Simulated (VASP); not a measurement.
Computed with HSE06 screened hybrid, VASP's PBE PAW potentials (set 64) (plane waves; VASP 6.6.1).

A VASP calculation is set up with these files.

**POSCAR**
```
SiCl4
1
   12.0000000000     0.0000000000     0.0000000000
    0.0000000000    12.5000000000     0.0000000000
    0.0000000000     0.0000000000    13.0000000000
Si Cl
1 4
Direct
  0.5000000000   0.5000000000   0.5000000000
  0.5979136194   0.5940110211   0.5903633290
  0.4020863806   0.4059889789   0.5903633290
  0.5979136194   0.4059889789   0.4096366710
  0.4020863806   0.5940110211   0.4096366710
```

INCAR:
```
! general
SYSTEM    =  SiCl4
PREC      =  Normal
ENCUT     =  450   ! plane-wave cut-off (eV)
LREAL     =  Auto   ! projection in real space or not
LASPH     =  T
ISYM      =  3
SYMPREC   =  1E-4

! electronic loop
EDIFF     =  1E-5
NELM      =  50
NELMIN    =  4
ALGO      =  Normal   ! blocked Davidson

! smearing
ISMEAR    =  0
SIGMA     =  0.05

! functional
GGA       =  PE
LHFCALC   =  T
AEXX      =  0.25
HFSCREEN  =  0.2
PRECFOCK  =  Fast

! ions
ISIF      =  0

! output
LWAVE     =  F
LCHARG    =  F
LVHAR     =  T
```

KPOINTS:
```
kpoints
0
Gamma
1 1 1
0 0 0
```

POTCAR, in this order: Si Cl (PBE.64 set). Program: vasp_gam. Read from the step before: WAVECAR.

**Question.** What will the output report for the largest plane-wave count, number of space-group operations, FFT grid (NGX, NGY, NGZ)?

**Answer.** 
```json
{
  "largest_plane_wave_count": "21118",
  "number_of_space_group_operations": "4",
  "FFT grid (NGX, NGY, NGZ)": "64 × 70 × 70"
}
```

The cell is a molecule in a box. The molecule's geometry comes from a PBE relaxation; the box is fixed.
